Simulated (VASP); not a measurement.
Data:

```
NbN
1.0
    0.00000     2.17232     2.17232
    2.17232     0.00000     2.17232
    2.17232     2.17232     0.00000
Nb N
1 1
Cartesian
  0.00000   0.00000   0.00000
  2.17232   2.17232   2.17232
```

These are vdW-DF-cx, VASP's PBE PAW potentials (set 64) (plane waves; VASP) values and carry that method's errors. Run with 520 eV cut-off, 14×14×14 Γ-centred mesh, first-order Methfessel-Paxton smearing of 0.10 eV, potentials Nb_sv N.

Problem. Give the stress tensor in GPa (positive for a compressed cell).

Solution. 
```
10.89   0.00   0.00
 0.00  10.89   0.00
 0.00   0.00  10.89
```
The pressure is its mean diagonal, 10.89 GPa.

The compound is NbN in the rock salt structure, the cubic δ form, which competes with hexagonal ones. This cell is one point of a volume scan, at 0.97 of the reference volume. VASP warned that the highest band is occupied, so more bands are needed.
